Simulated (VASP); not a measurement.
# GaIr (F-43m) in VASP: notebook

The runs below take GaIr through single point, relaxation of cell and atoms, with PBEsol.

Everything below comes from runs of VASP 6.6.1. Logs are shortened: lines on timing, memory, paths and dates and some standing lists are left out, and cuts for length are marked.

**1. The cell of the first run**

It takes space group F-43m (No. 216, cubic). Conventional cell: a = 5.511 Å, b = 5.511 Å, c = 5.511 Å, α = 90.00°, β = 90.00°, γ = 90.00°. Within 3.2 Å of Ga (site symmetry -43m) lie 4 Ir at 2.39 Å. Within 3.2 Å of Ir (site symmetry -43m) lie 4 Ga at 2.39 Å.

**2. Single point, PBEsol**

File INCAR:

```
SYSTEM = GaIr
ALGO = Normal
EDIFF = 1E-6
ENCUT = 500
GGA = PS
GGA_COMPAT = .FALSE.
ISIF = 2
ISMEAR = 1
LASPH = .TRUE.
LCHARG = .FALSE.
LREAL = .FALSE.
LWAVE = .FALSE.
NBANDS = 18
NELM = 120
PREC = Accurate
SIGMA = 0.05
```

File KPOINTS:

```
k-points
0
G
  8 8 8
  0 0 0
```

File POSCAR:

```
GaIr
1.0
    0.0000000000      2.7557231057      2.7557231057
    2.7557231057      0.0000000000      2.7557231057
    2.7557231057      2.7557231057      0.0000000000
Ga Ir
1 1
Direct
    0.0000000000      0.0000000000      0.0000000000
    0.2500000000      0.2500000000      0.2500000000
```

Potentials or basis: VASP PAW PBE potentials, release 64 (Ga_d, Ir).

Launch:

```console
$ cat potpaw_PBE.64/Ga_d/POTCAR potpaw_PBE.64/Ir/POTCAR > POTCAR
$ mpirun -np 1 vasp_std > vasp.out
```

OUTCAR:

```text
SYSTEM = GaIr
   EDIFF = 1E-6
   ENCUT = 500
   GGA = PS
   ISIF = 2
   ISMEAR = 1
   LASPH = .TRUE.
   LREAL = .FALSE.
   NELM = 120
   PREC = Accurate

 ion  position               nearest neighbor table
   1  0.000  0.000  0.000-   2 2.39   2 2.39   2 2.39   2 2.39
   2  0.250  0.250  0.250-   1 2.39   1 2.39   1 2.39   1 2.39

  LATTYP: Found a face centered cubic cell.
 ALAT       =     5.5114462114

  Lattice vectors:

 A1 = (   0.0000000000,   2.7557231057,   2.7557231057)
 A2 = (   2.7557231057,   0.0000000000,   2.7557231057)
 A3 = (   2.7557231057,   2.7557231057,   0.0000000000)

Analysis of symmetry for initial positions (statically):
=====================================================================
 Subroutine PRICEL returns:
 Original cell was already a primitive cell.

 Routine SETGRP: Setting up the symmetry group for a
 face centered cubic supercell.

 Subroutine GETGRP returns: Found 24 space group operations
 (whereof 24 operations were pure point group operations)
 out of a pool of 48 trial point group operations.

The static configuration has the point symmetry T_d .

Analysis of symmetry for dynamics (positions and initial velocities):
=====================================================================
 Subroutine PRICEL returns:
 Original cell was already a primitive cell.

 Routine SETGRP: Setting up the symmetry group for a
 face centered cubic supercell.

 Subroutine GETGRP returns: Found 24 space group operations
 (whereof 24 operations were pure point group operations)
 out of a pool of 48 trial point group operations.

The dynamic configuration has the point symmetry T_d .

 Subroutine INISYM returns: Found 24 space group operations
 (whereof 24 operations are pure point group operations),
 and found     1 'primitive' translations

----------------------------------------------------------------------------------------

                                     Primitive cell

  volume of cell :      41.8540

  direct lattice vectors                    reciprocal lattice vectors
     0.000000000  2.755723106  2.755723106    -0.181440581  0.181440581  0.181440581
     2.755723106  0.000000000  2.755723106     0.181440581 -0.181440581  0.181440581
     2.755723106  2.755723106  0.000000000     0.181440581  0.181440581 -0.181440581

  length of vectors
     3.897180990  3.897180990  3.897180990     0.314264304  0.314264304  0.314264304

  position of ions in fractional coordinates (direct lattice)
     0.000000000  0.000000000  0.000000000
     0.250000000  0.250000000  0.250000000

  ion indices of the primitive-cell ions
   primitive index   ion index
                 1           1
                 2           2

----------------------------------------------------------------------------------------

 KPOINTS: k-points

Automatic generation of k-mesh.
 Grid dimensions read from file:
 generate k-points for:    8    8    8

 Generating k-lattice:

  Cartesian coordinates                     Fractional coordinates (reciprocal lattice)
    -0.022680073  0.022680073  0.022680073     0.125000000  0.000000000  0.000000000
     0.022680073 -0.022680073  0.022680073     0.000000000  0.125000000  0.000000000
     0.022680073  0.022680073 -0.022680073     0.000000000  0.000000000  0.125000000

  Length of vectors
     0.039283038  0.039283038  0.039283038

  Shift w.r.t. Gamma in fractional coordinates (k-lattice)
     0.000000000  0.000000000  0.000000000

 Subroutine IBZKPT returns following result:
 ===========================================

 Found     29 irreducible k-points:

 Following reciprocal coordinates:
            Coordinates               Weight
  0.000000  0.000000  0.000000      1.000000
  0.125000  0.000000  0.000000      8.000000
  0.250000  0.000000  0.000000      8.000000
  0.375000  0.000000  0.000000      8.000000
  0.500000  0.000000  0.000000      4.000000
  0.125000  0.125000  0.000000      6.000000
[... 16 lines left out ...]
  0.500000  0.250000  0.125000     48.000000
 -0.375000  0.250000  0.125000     24.000000
 [... further k-points ...]
   k-points           NKPTS =     29   k-points in BZ     NKDIM =     29   number of bands    NBANDS=     18
   number of dos      NEDOS =    301   number of ions     NIONS =      2
   total plane-waves  NPLWV =  21952
   dimension x,y,z NGX =    28 NGY =   28 NGZ =   28
   dimension x,y,z NGXF=    56 NGYF=   56 NGZF=   56
   ions per type =               1   1
   NGX,Y,Z   is equivalent  to a cutoff of  11.94, 11.94, 11.94 a.u.
   NGXF,Y,Z  is equivalent  to a cutoff of  23.89, 23.89, 23.89 a.u.
 SYSTEM =  GaIr
   PREC   = accura    normal or accurate (medium, high low for compatibility)
   ISTART =      0    job   : 0-new  1-cont  2-samecut
   ICHARG =      2    charge: 1-file 2-atom 10-const
   ISPIN  =      1    spin polarized calculation?
   LNONCOLLINEAR =      F non collinear calculations
   LSORBIT =      F    spin-orbit coupling
   LASPH  =      T    aspherical Exc in radial PAW
   ENCUT  =  500.0 eV  36.75 Ry    6.06 a.u.   7.11  7.11  7.11*2*pi/ulx,y,z
   NELM   =    120;   NELMIN=  2; NELMDL= -5     # of ELM steps
   EDIFF  = 0.1E-05   stopping-criterion for ELM
   LREAL  =      F    real-space projection
   EDIFFG = 0.1E-04   stopping-criterion for IOM
   NSW    =      0    number of steps for IOM
   IBRION =     -1    ionic relax: 0-MD 1-quasi-New 2-CG
   NFREE  =      0    steps in history (QN), initial steepest desc. (CG)
   ISIF   =      2    stress and relaxation
   ISYM   =      2    0-nonsym 1-usesym 2-fastsym
   POTIM  = 0.5000    time-step for ionic-motion
   TEBEG  =    0.0;   TEEND  =   0.0 temperature during run
   PSTRESS=    0.0 pullay stress
   NELECT =      22.0000    total number of electrons
   NUPDOWN=      -1.0000    fix difference up-down
   EMIN   =  10.00;   EMAX   =-10.00  energy-range for DOS
   EFERMI =   0.00;   METHOD = LEGACY
   ISMEAR =     1;   SIGMA  =   0.05  broadening in eV -4-tet -1-fermi 0-gaus
   EFERMI_NEDOS =   21; number of points for ismear=-14 and -15
   IALGO  =     38    algorithm
   IMIX   =      4    mixing-type and parameters
     AMIX     =   0.40;   BMIX     =  1.00
     AMIX_MAG =   1.60;   BMIX_MAG =  1.00
  volume/ion in A,a.u.               =      20.93       141.22
[... 19 lines left out ...]
  ---------------------------------------------------
  ext. energy  EPLUGINS =         0.00000000
  ---------------------------------------------------
  free energy    TOTEN  =       -11.76944182 eV

  energy without entropy =      -11.76924372  energy(sigma->0) =      -11.76937579

 E-fermi :   3.4826     XC(G=0): -10.8688

 val. band max:        3.4727121126   @ k =   0.5000   0.0000   0.0000
 cond. band min:       3.5682077326   @ k =  -0.3750   0.5000   0.1250
 fundamental gap:      0.0954956200
 Fermi energy:         3.4826392141

 k-point     1 :       0.0000    0.0000    0.0000
  band No.  band energies     occupation
      1     -10.0585      2.00000
      2     -10.0585      2.00000
      3     -10.0585      2.00000
      4     -10.0200      2.00000
      5     -10.0200      2.00000
      6      -4.8921      2.00000
[... 10 lines left out ...]
     17      13.4345      0.00000
     18      13.4345      0.00000

 k-point     2 :       0.1250    0.0000    0.0000
  band No.  band energies     occupation
      1     -10.0631      2.00000
      2     -10.0614      2.00000
      3     -10.0614      2.00000
      4     -10.0154      2.00000
      5     -10.0154      2.00000
      6      -4.6591      2.00000
[... 10 lines left out ...]
     17      14.2487      0.00000
     18      14.2487      0.00000

 k-point     3 :       0.2500    0.0000    0.0000
  band No.  band energies     occupation
      1     -10.0748      2.00000
      2     -10.0643      2.00000
      3     -10.0643      2.00000
      4     -10.0086      2.00000
      5     -10.0086      2.00000
      6      -4.0173      2.00000
[... 10 lines left out ...]
     17      14.9782      0.00000
     18      14.9782      0.00000

 k-point     4 :       0.3750    0.0000    0.0000
  band No.  band energies     occupation
      1     -10.0873      2.00000
      2     -10.0632      2.00000
      3     -10.0632      2.00000
      4     -10.0057      2.00000
      5     -10.0057      2.00000
      6      -3.2117      2.00000
[... 10 lines left out ...]
     17      15.2762      0.00000
     18      15.3269      0.00000

 k-point     5 :       0.5000    0.0000    0.0000
  band No.  band energies     occupation
      1     -10.0926      2.00000
      2     -10.0618      2.00000
      3     -10.0618      2.00000
      4     -10.0054      2.00000
      5     -10.0054      2.00000
      6      -2.8064      2.00000
[... 10 lines left out ...]
     17      15.3346      0.00000
     18      15.5314      0.00000

 k-point     6 :       0.1250    0.1250    0.0000
  band No.  band energies     occupation
      1     -10.0721      2.00000
      2     -10.0582      2.00000
      3     -10.0582      2.00000
      4     -10.0151      2.00000
      5     -10.0138      2.00000
      6      -4.5804      2.00000
[... 10 lines left out ...]
     17      15.1729      0.00000
     18      15.1729      0.00000

 k-point     7 :       0.2500    0.1250    0.0000
  band No.  band energies     occupation
      1     -10.0812      2.00000
      2     -10.0628      2.00000
      3     -10.0590      2.00000
      4     -10.0108      2.00000
      5     -10.0067      2.00000
      6      -4.0687      2.00000
[... 10 lines left out ...]
     17      15.0978      0.00000
     18      15.8879      0.00000

 k-point     8 :       0.3750    0.1250    0.0000
  band No.  band energies     occupation
      1     -10.0864      2.00000
      2     -10.0703      2.00000
      3     -10.0598      2.00000
      4     -10.0066      2.00000
      5     -10.0020      2.00000
      6      -3.2884      2.00000
[... 10 lines left out ...]
     17      15.5087      0.00000
     18      16.0564      0.00000
[... 229 lines left out ...]
     17      18.8619      0.00000
     18      19.1715      0.00000

 k-point    20 :      -0.3750    0.3750    0.0000
  band No.  band energies     occupation
      1     -10.1002      2.00000
      2     -10.0747      2.00000
      3     -10.0624      2.00000
      4     -10.0117      2.00000
      5      -9.9840      2.00000
      6      -1.9736      2.00000
[... 10 lines left out ...]
     17      17.8142      0.00000
     18      18.1941      0.00000

 k-point    21 :       0.5000    0.5000    0.0000
  band No.  band energies     occupation
      1     -10.1118      2.00000
      2     -10.0576      2.00000
      3     -10.0576      2.00000
      4     -10.0276      2.00000
      5      -9.9775      2.00000
      6      -1.8729      2.00000
[... 10 lines left out ...]
     17      19.9553      0.00000
     18      21.5433      0.00000

 k-point    22 :       0.3750    0.2500    0.1250
  band No.  band energies     occupation
      1     -10.0883      2.00000
      2     -10.0652      2.00000
      3     -10.0621      2.00000
      4     -10.0085      2.00000
      5     -10.0001      2.00000
      6      -3.4722      2.00000
[... 10 lines left out ...]
     17      15.0282      0.00000
     18      17.3984      0.00000

 k-point    23 :       0.5000    0.2500    0.1250
  band No.  band energies     occupation
      1     -10.0900      2.00000
      2     -10.0724      2.00000
      3     -10.0651      2.00000
      4     -10.0051      2.00000
      5      -9.9961      2.00000
      6      -2.7363      2.00000
[... 10 lines left out ...]
     17      15.3194      0.00000
     18      17.7009      0.00000

 k-point    24 :      -0.3750    0.2500    0.1250
  band No.  band energies     occupation
      1     -10.0912      2.00000
      2     -10.0740      2.00000
      3     -10.0667      2.00000
      4     -10.0037      2.00000
      5      -9.9951      2.00000
      6      -2.3783      2.00000
[... 10 lines left out ...]
     17      16.3710      0.00000
     18      18.2490      0.00000

 [... further k-points ...]

------------------------ aborting loop because EDIFF is reached ----------------------------------------

  FORCE on cell =-STRESS in cart. coord.  units (eV):
  Direction    XX          YY          ZZ          XY          YZ          ZX
  --------------------------------------------------------------------------------------
  -------------------------------------------------------------------------------------
  Total        0.0675016      0.0675016      0.0675016      0.0000000      0.0000000      0.0000000
  in kB        2.5839721      2.5839721      2.5839721      0.0000000      0.0000000      0.0000000
  external PRESSURE =       2.5839721 kB  Pullay stress =       0.0000000 kB

 VOLUME and BASIS-vectors are now :
 -----------------------------------------------------------------------------
  energy-cutoff  :      500.00
  volume of cell :       41.85
      direct lattice vectors                 reciprocal lattice vectors
     0.000000000  2.755723106  2.755723106    -0.181440581  0.181440581  0.181440581
     2.755723106  0.000000000  2.755723106     0.181440581 -0.181440581  0.181440581
     2.755723106  2.755723106  0.000000000     0.181440581  0.181440581 -0.181440581

 POSITION                                       TOTAL-FORCE (eV/Angst)
 -----------------------------------------------------------------------------------
      0.00000      0.00000      0.00000        -0.000000      0.000000     -0.000000
      1.37786      1.37786      1.37786         0.000000     -0.000000      0.000000
 -----------------------------------------------------------------------------------
    total drift:                                0.000001      0.000001      0.000001

  FREE ENERGIE OF THE ION-ELECTRON SYSTEM (eV)
  ---------------------------------------------------
  free  energy   TOTEN  =       -11.7694418185 eV

  energy  without entropy=      -11.7692437211  energy(sigma->0) =      -11.76937579
```

It took 11 s on 1 thread of Intel Xeon Platinum 8559C (Emerald Rapids), shared host; peak memory 0.16 GiB.

What came out:

```yaml
Free_energy: -11.7694 eV
Pressure: 0.3 GPa
```

Levels at points of the mesh, in eV from the Fermi level:
```
           k point  band 7  band 8  band 9  band 10  band 11  band 12  band 13  band 14  band 15  band 16
(0.00, 0.00, 0.00)   -2.40   -2.40   -2.40    -0.73    -0.73     7.83     9.58     9.58     9.58     9.95
(0.50, 0.00, 0.00)   -2.59   -2.08   -2.08    -0.49    -0.49    -0.01     6.09     6.09     8.05    11.85
(0.50, 0.50, 0.00)   -3.72   -0.82   -0.82    -0.72    -0.41     0.31     2.66     2.66     8.41     9.03
```

Caveat: the PAW data sets were made with another functional, which shifts forces and pressure a little; spin-orbit coupling is left out, which moves the levels of the heavy elements.

**3. Relaxation of cell and atoms, PBEsol**

This run uses another cell than the first one, of 17.78 Å³/atom.

File INCAR:

```
SYSTEM = GaIr
PREC = Accurate
ENCUT = 500
EDIFF = 1E-7
ISMEAR = 1
SIGMA = 0.05
LREAL = .FALSE.
LASPH = .TRUE.
NELM = 120
ALGO = Normal
ISIF = 3
LWAVE = .FALSE.
LCHARG = .FALSE.
GGA = PS
IBRION = 2
NSW = 50
EDIFFG = -0.03
GGA_COMPAT = .FALSE.
NELMIN = 4
```

File KPOINTS:

```
Automatic mesh
0
G
  8 8 8
  0 0 0
```

File POSCAR:

```
GaIr
1.0
    0.0000000000      2.6100000000      2.6100000000
    2.6100000000      0.0000000000      2.6100000000
    2.6100000000      2.6100000000      0.0000000000
Ga Ir
1 1
Direct
    0.0000000000      0.0000000000      0.0000000000
    0.2500000000      0.2500000000      0.2500000000
```

Potentials or basis: VASP PAW PBE potentials, release 64 (Ga_d, Ir).

Launch:

```console
$ cat potpaw_PBE.64/Ga_d/POTCAR potpaw_PBE.64/Ir/POTCAR > POTCAR
$ mpirun -np 1 vasp_std > vasp.out
```

Wall time 34 s (1 thread of Intel Xeon Platinum 8559C (Emerald Rapids), shared host); peak memory 0.17 GiB.

Results (log left out):

- Free energy: -11.7663 eV
- Relaxed volume: 21.00 Å³/atom
- Relaxed cell: a = 3.902 Å, b = 3.902 Å, c = 3.902 Å, α = 60.00°, β = 60.00°, γ = 60.00°
- Space group after relaxing (to 0.1 Å): F-43m (No. 216)
- Energy gained by relaxing: 227.4 meV/atom
- Ionic steps: 4
- Pressure after relaxing: -0.2 GPa

The path:
```
step  energy change (eV)  largest force (eV/Å)  pressure (GPa)  volume (Å³)
   1              0.0000                0.0000           26.66        35.56
   2              0.1998                0.0000          -14.92        53.06
   3             -0.4538                0.0000           -0.93        42.29
   4             -0.4548                0.0000           -0.18        42.01
```

Final structure:
```cif
data_structure
_symmetry_space_group_name_H-M 'P 1'
_symmetry_Int_Tables_number 1
_cell_length_a 3.9019
_cell_length_b 3.9019
_cell_length_c 3.9019
_cell_angle_alpha 60.000
_cell_angle_beta 60.000
_cell_angle_gamma 60.000
_cell_volume 42.01
loop_
_atom_site_label
_atom_site_type_symbol
_atom_site_fract_x
_atom_site_fract_y
_atom_site_fract_z
_atom_site_occupancy
Ga1 Ga 0.00000 0.00000 0.00000 1
Ir1 Ir 0.25000 0.25000 0.25000 1
```

Levels at points of the mesh, in eV from the Fermi level:
```csv
k point,band 8,band 9,band 10,band 11,band 12,band 13,band 14,band 15
"(0.00, 0.00, 0.00)",-2.38,-2.38,-0.73,-0.73,7.81,9.56,9.56,9.56
"(0.50, 0.00, 0.00)",-2.07,-2.07,-0.49,-0.49,-0.01,6.08,6.08,8.04
"(0.50, 0.50, 0.00)",-0.82,-0.82,-0.71,-0.41,0.31,2.66,2.66,8.40
```

Caveat: the volume moved by over 15 % at a fixed basis, so the end points are rough; the PAW data sets were made with another functional, which shifts forces and pressure a little; spin-orbit coupling is left out, which moves the levels of the heavy elements.

**4. Relaxation of cell and atoms, PBEsol, target pressure 5 GPa, at which the enthalpy is minimised**

This run uses another cell than the first one, of 17.78 Å³/atom.

INCAR: that of step 3 with these lines changed.

```diff
@@ -17,2 +17,3 @@
 EDIFFG = -0.03
+PSTRESS = 50.0
 GGA_COMPAT = .FALSE.
```

KPOINTS is that of step 3.

POSCAR is that of step 3.

Launch:

```console
$ cat potpaw_PBE.64/Ga_d/POTCAR potpaw_PBE.64/Ir/POTCAR > POTCAR
$ mpirun -np 1 vasp_std > vasp.out
```

Wall time 35 s (1 thread of Intel Xeon Platinum 8559C (Emerald Rapids), shared host); peak memory 0.17 GiB.

The run converged. Its results:

| Item | Value |
| --- | --- |
| Free energy | -11.7426 eV |
| Relaxed volume | 20.15 Å³/atom |
| Relaxed cell | a = 3.848 Å, b = 3.848 Å, c = 3.848 Å, α = 60.00°, β = 60.00°, γ = 60.00° |
| Space group after relaxing (to 0.1 Å) | F-43m (No. 216) |
| Energy change on relaxing (the run minimises the enthalpy) | -215.6 meV/atom |
| Ionic steps | 4 |
| Pressure after relaxing | 4.9 GPa |
| Band gap on the k mesh | zero (filled and empty bands touch) |

The path:
```csv
step,energy change (eV),largest force (eV/Å),pressure (GPa),volume (Å³)
1,0.0000,0.0000,26.66,35.56
2,-0.1147,0.0000,-12.40,49.42
3,-0.4373,0.0000,4.14,40.53
4,-0.4311,0.0000,4.87,40.30
```

Final structure:
```
Ga Ir
1.0
     0.00000    2.72124    2.72124
     2.72124    0.00000    2.72124
     2.72124    2.72124    0.00000
Ga Ir
1 1
Direct
  0.00000 0.00000 0.00000
  0.25000 0.25000 0.25000
```

Levels at points of the mesh, in eV from the Fermi level:
```
           k point  band 9  band 10  band 11  band 12  band 13  band 14
(0.00, 0.00, 0.00)   -2.54    -0.80    -0.80     8.05     9.78     9.78
(0.50, 0.00, 0.00)   -2.22    -0.55    -0.55    -0.02     6.24     6.24
(0.50, 0.50, 0.00)   -0.88    -0.82    -0.47     0.35     2.67     2.67
```

Caveat: the cell is relaxed towards a set pressure, so the run minimises the enthalpy, not the energy; the PAW data sets were made with another functional, which shifts forces and pressure a little; spin-orbit coupling is left out, which moves the levels of the heavy elements.

**5. Summary**

| task | cell | pressure (GPa) |
| --- | --- | --- |
| single point | a = 3.897 Å, angles 60.0°, 2 atoms | 0.3 |
| relaxation of cell and atoms | relaxed from a = 3.691 Å, angles 60.0°, 2 atoms | -0.2 |
| relaxation of cell and atoms | relaxed to 5 GPa from a = 3.691 Å, angles 60.0°, 2 atoms | 4.9 |

Alike in all rows: level PBEsol; potentials or basis VASP PAW PBE potentials, release 64 (Ga_d, Ir); no spin polarisation; k mesh 8 × 8 × 8; cutoff (eV) 500; smearing methfessel-paxton 0.05 eV.

Caveats: the PAW data sets were made with another functional, which shifts forces and pressure a little; spin-orbit coupling is left out, which moves the levels of the heavy elements; the volume moved by over 15 % at a fixed basis, so the end points are rough (at least some runs); the cell is relaxed towards a set pressure, so the run minimises the enthalpy, not the energy (at least some runs).

Absolute energies hang on the potentials; compare differences alone.
